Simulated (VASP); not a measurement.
# SiNH₂Cl: constrained RPA: how the levels kept from screening move one pair's Coulomb integrals

SiNH₂Cl, molecule in box, 5 atoms in the cell. PBE, constrained RPA for the effective Coulomb interaction; PAW potentials N_GW, Si_GW, Cl_GW, H_GW (PBE set).

Room added around the molecule (Å): 8; Target states: HOMO and LUMO; Empty bands asked for: 331; Cutoff of the response function (eV): 80.

## Input

INCAR.step1:
```
ALGO = Normal ; EDIFF = 1E-7
ENCUT = 420 ; GGA = PE
ISMEAR = -1 ; LASPH = True
LCHARG = False ; LWAVE = True
NELM = 150 ; PREC = Accurate
SIGMA = 0.02
```

INCAR.step2, as INCAR.step1 but for:
```
- NELM = 150
+ LOPTICS = True
+ NBANDS = 340
+ NELM = 40
+ NELMIN = 12
```

INCAR.step3:
```
ALGO = CRPA ; ENCUT = 420
ENCUTGW = 80 ; GGA = PE
ISMEAR = -1 ; LASPH = True
LCHARG = False ; LOCALIZED_BASIS = BLOCH
LWAVE = False ; NBANDS = 340
NTARGET_STATES = 9 10 ; PREC = Accurate
PRECFOCK = Fast ; SIGMA = 0.02
```

INCAR.step4, as INCAR.step3 but for:
```
+ NCRPA_BANDS = 9 10
```

INCAR.step5 to INCAR.step6 change the same tag again: NCRPA_BANDS = 8 9 10 11, 7 8 9 10 11 12.

KPOINTS:
```
k-points
0
Gamma
  1 1 1
```

POSCAR:
```
SiH2NCl
1.0
    9.1200000000      0.0000000000      0.0000000000
    0.0000000000     11.6600000000      0.0000000000
    0.0000000000      0.0000000000     10.3400000000
N Si Cl H
1 1 1 2
Direct
    0.4741173300      0.5751586600      0.4753191500
    0.4776261000      0.4958104600      0.6132785300
    0.5615296000      0.3429202400      0.5344294000
    0.4384704000      0.6570797600      0.4759477700
    0.5055646900      0.5483319000      0.3867214700
```

Commands (each step's output is kept before the next begins):
```
cat potpaw_PBE.64/N_GW/POTCAR potpaw_PBE.64/Si_GW/POTCAR potpaw_PBE.64/Cl_GW/POTCAR potpaw_PBE.64/H_GW/POTCAR > POTCAR
cp INCAR.step1 INCAR
mpirun -np 4 vasp_std > vasp.out
cp INCAR.step2 INCAR
mpirun -np 4 vasp_std > vasp.out
cp INCAR.step3 INCAR
mpirun -np 4 vasp_std > vasp.out
rm WFULL*.tmp
cp INCAR.step4 INCAR
mpirun -np 4 vasp_std > vasp.out
rm WFULL*.tmp
cp INCAR.step5 INCAR
mpirun -np 4 vasp_std > vasp.out
rm WFULL*.tmp
cp INCAR.step6 INCAR
mpirun -np 4 vasp_std > vasp.out
```

## Result

- Smallest screened Coulomb mean in the table (eV): 6.88
- Largest (eV): 7.08

The same integrals with different levels kept from screening:

| Transitions left out of the screening | Number of target states | Screened Coulomb mean (eV) | Screened exchange between states (eV) | Bare exchange between states (eV) |
|---|---|---|---|---|
| nothing | 2 | 6.88 | 0.41 | 1.12 |
| HOMO and LUMO (bands 9 to 10) | 2 | 6.89 | 0.68 | 1.12 |
| HOMO-1 to LUMO+1 (bands 8 to 11) | 2 | 7.02 | 0.68 | 1.12 |
| HOMO-2 to LUMO+2 (bands 7 to 12) | 2 | 7.08 | 0.70 | 1.12 |

Target levels:

| Band | Energy (eV) | Occupation |
|---|---|---|
| 9 | -5.68 | 1.00 |
| 10 | -2.00 | 0.00 |

VASP 6.6.1 took 129 s on 4 cores (Intel Xeon Platinum 8488C (Sapphire Rapids)), a shared host.
